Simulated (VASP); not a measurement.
Level of theory: optB88-vdW, VASP's PBE PAW potentials (set 64) (plane waves; VASP).

The input files of a VASP run:

**KPOINTS**
```
kpoints
0
Gamma
6 6 3
0 0 0
```

### POSCAR
```
PbI2
1
    2.3001427128    -3.9839642061     0.0000000000
    2.3001427128     3.9839642061     0.0000000000
    0.0000000000     0.0000000000     7.0532446881
Pb I
1 2
Direct
  0.0000000000   0.0000000000   0.0000000000
  0.3333330000   0.6666670000   0.2689724289
  0.6666670000   0.3333330000   0.7310275711
```

INCAR:
```
! general
SYSTEM  =PbI2
PREC    =Accurate
ENCUT   =520   ! plane-wave cut-off (eV)
LREAL   =.FALSE.   ! projection in real space or not
LASPH   =.TRUE.

! electronic loop
EDIFF   =1E-7   ! SCF stop (eV)
NELM    =100   ! most electronic steps
ALGO    =Normal   ! blocked Davidson
LMAXMIX =4   ! l cut-off of mixed one-centre charges

! smearing
ISMEAR  =0
SIGMA   =0.05

! functional
GGA     =BO
LUSE_VDW=.TRUE.
AGGAC   =0.0
PARAM1  =0.1833333333
PARAM2  =0.22

! ions
IBRION  =2   ! conjugate gradients
NSW     =30   ! most ionic steps
ISIF    =4
EDIFFG  =-0.01   ! ionic stop

! output
LWAVE   =.FALSE.
LCHARG  =.FALSE.
```

POTCAR, in this order: Pb_d I (PBE.64 set). Program: vasp_std.

The resulting files:

File OUTCAR:
```
 ion  position               nearest neighbor table
   1  0.000  0.000  0.000-   2 3.26   3 3.26   3 3.26   2 3.26   3 3.26   2 3.26
   2  0.333  0.667  0.269-   1 3.26   1 3.26   1 3.26
   3  0.667  0.333  0.731-   1 3.26   1 3.26   1 3.26
  LATTYP: Found a hexagonal cell.
 ALAT       =     4.6002855667
 C/A-ratio  =     1.5332188809
 Subroutine PRICEL returns:
 Original cell was already a primitive cell.
 Subroutine GETGRP returns: Found 12 space group operations
The static configuration has the point symmetry D_3d.
The dynamic configuration has the point symmetry D_3d.
 Subroutine INISYM returns: Found 12 space group operations
 Subroutine IBZKPT returns following result:
 Found     17 irreducible k-points:

 Following reciprocal coordinates:
            Coordinates               Weight
  0.000000  0.000000  0.000000      1.000000
  0.166667  0.000000  0.000000      6.000000
  0.333333  0.000000  0.000000      6.000000
  0.500000 -0.000000  0.000000      3.000000
  0.166667  0.166667  0.000000      6.000000
  0.333333  0.166667  0.000000     12.000000
  0.333333  0.333333  0.000000      2.000000
...
```

### OSZICAR
```
       N       E                     dE             d eps       ncg     rms          rms(c)
DAV:   1     0.240965621881E+03    0.24097E+03   -0.11761E+04   612   0.136E+03
DAV:   2     0.187789969724E+02   -0.22219E+03   -0.21722E+03   770   0.324E+02
DAV:   3    -0.100711680747E+01   -0.19786E+02   -0.19261E+02   782   0.102E+02
DAV:   4    -0.173391524915E+01   -0.72680E+00   -0.72521E+00   814   0.242E+01
DAV:   5    -0.174651842791E+01   -0.12603E-01   -0.12602E-01   762   0.271E+00    0.318E+00
DAV:   6    -0.151231400821E+01    0.23420E+00   -0.63138E-01   774   0.514E+00    0.211E+00
DAV:   7    -0.150781566891E+01    0.44983E-02   -0.19481E-01   758   0.216E+00    0.106E+00
DAV:   8    -0.151089547019E+01   -0.30798E-02   -0.22811E-02   636   0.143E+00    0.207E-01
DAV:   9    -0.151095050687E+01   -0.55037E-04   -0.42032E-03   662   0.473E-01    0.855E-02
DAV:  10    -0.151111522277E+01   -0.16472E-03   -0.47737E-04   644   0.178E-01    0.339E-02
DAV:  11    -0.151114258719E+01   -0.27364E-04   -0.55962E-05   650   0.529E-02    0.130E-02
DAV:  12    -0.151114290336E+01   -0.31617E-06   -0.13775E-05   792   0.220E-02    0.456E-03
DAV:  13    -0.151114287509E+01    0.28275E-07   -0.93426E-07   682   0.554E-03
   1 F= -.15111429E+01 E0= -.15111429E+01  d E =-.151114E+01
       N       E                     dE             d eps       ncg     rms          rms(c)
DAV:   1    -0.151116268326E+01   -0.19780E-04   -0.86241E-04   620   0.186E-01    0.113E-02
DAV:   2    -0.151116303222E+01   -0.34896E-06   -0.41009E-05   714   0.558E-02    0.677E-03
DAV:   3    -0.151116163477E+01    0.13975E-05   -0.15982E-06   862   0.172E-02    0.316E-03
DAV:   4    -0.151116128731E+01    0.34746E-06   -0.43466E-07   696   0.989E-03    0.559E-04
DAV:   5    -0.151116129962E+01   -0.12310E-07   -0.18445E-07   374   0.365E-03
   2 F= -.15111613E+01 E0= -.15111613E+01  d E =-.184245E-04
       N       E                     dE             d eps       ncg     rms          rms(c)
DAV:   1    -0.151120061587E+01   -0.39329E-04   -0.77643E-03   620   0.557E-01    0.333E-02
DAV:   2    -0.151120401312E+01   -0.33973E-05   -0.36567E-04   712   0.165E-01    0.203E-02
DAV:   3    -0.151119166825E+01    0.12345E-04   -0.14456E-05   830   0.506E-02    0.942E-03
DAV:   4    -0.151118904471E+01    0.26235E-05   -0.49517E-06   864   0.294E-02    0.167E-03
DAV:   5    -0.151118910531E+01   -0.60599E-07   -0.61230E-07   610   0.628E-03
   3 F= -.15111891E+01 E0= -.15111891E+01  d E =-.462302E-04
```

OUTCAR:
```
------------------------ aborting loop because EDIFF is reached ----------------------------------------
  FORCE on cell =-STRESS in cart. coord.  units (eV):
  Direction    XX          YY          ZZ          XY          YZ          ZX
  --------------------------------------------------------------------------------------
  Total       -0.0564534     -0.0564534     -0.0586676      0.0000000      0.0000000      0.0000000
  in kB       -0.6996993     -0.6996994     -0.7271432      0.0000000      0.0000000      0.0000000
  external PRESSURE =      -0.7088473 kB  Pullay stress =       0.0000000 kB
  volume of cell :      129.27
      direct lattice vectors                 reciprocal lattice vectors
     2.299362877 -3.982613489 -0.000000000     0.217451541 -0.125545700  0.000000000
     2.299362877  3.982613489 -0.000000000     0.217451541  0.125545700  0.000000000
    -0.000000000 -0.000000000  7.058029761     0.000000000  0.000000000  0.141682599
  FREE ENERGIE OF THE ION-ELECTRON SYSTEM (eV)
  ---------------------------------------------------
  free  energy   TOTEN  =        -1.5111891053 eV

  energy  without entropy=       -1.5111891053  energy(sigma->0) =       -1.51118911

 reached required accuracy - stopping structural energy minimisation
```
(Selected blocks of OUTCAR.)

### CONTCAR
```
PbI2
   1.00000000000000
     2.2993628766244947   -3.9826134893552583   -0.0000000000000000
     2.2993628766244947    3.9826134893552583   -0.0000000000000000
    -0.0000000000000000   -0.0000000000000000    7.0580297612240317
  Pb              I
     1     2
Direct
     0.0000000000000000    0.0000000000000000    0.0000000000000000
     0.3333330000000032    0.6666669999999968    0.2693498829934090
     0.6666669999999968    0.3333330000000032    0.7306501170065910
```

The compound is PbI2 in the 1T layered structure. This run relaxes it. Symmetry was kept, so distortions that lower it aren't found.
